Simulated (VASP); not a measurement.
Ge (diamond) relaxed at rising pressure, in one space group throughout; other phases were not tried. The pressures are those reached. Computed with LDA (Ceperley-Alder, Perdew-Zunger), VASP's LDA PAW potentials (set 64) (plane waves; VASP).

| P (GPa) | V (Å³/atom) | k-mesh |
|---|---|---|
| 0.10 | 22.214 | 11×11×11 |
| 4.91 | 20.959 | 8×8×8 |
| 9.94 | 19.992 | 8×8×8 |
| 19.96 | 18.559 | 9×9×9 |
| 30.05 | 17.536 | 9×9×9 |

A change of mesh leaves a small step in the series.

Task: Fit an equation of state and predict the volume at 45.05 GPa.

Result: Least squares on the third-order Birch-Murnaghan form, P = (3B0/2)(y⁷ − y⁵)[1 + (3/4)(B′ − 4)(y² − 1)] with y = (V0/V)^(1/3), gives V0 = 22.245 Å³/atom, B0 = 72 GPa and B′ = 4.7, and so 16.406 Å³/atom. The run, on a 12×12×12 mesh, gave 16.381 Å³/atom, -0.2 % from the fit. Part of so small a difference may come from the change of mesh.

The compound is Ge in the diamond structure.
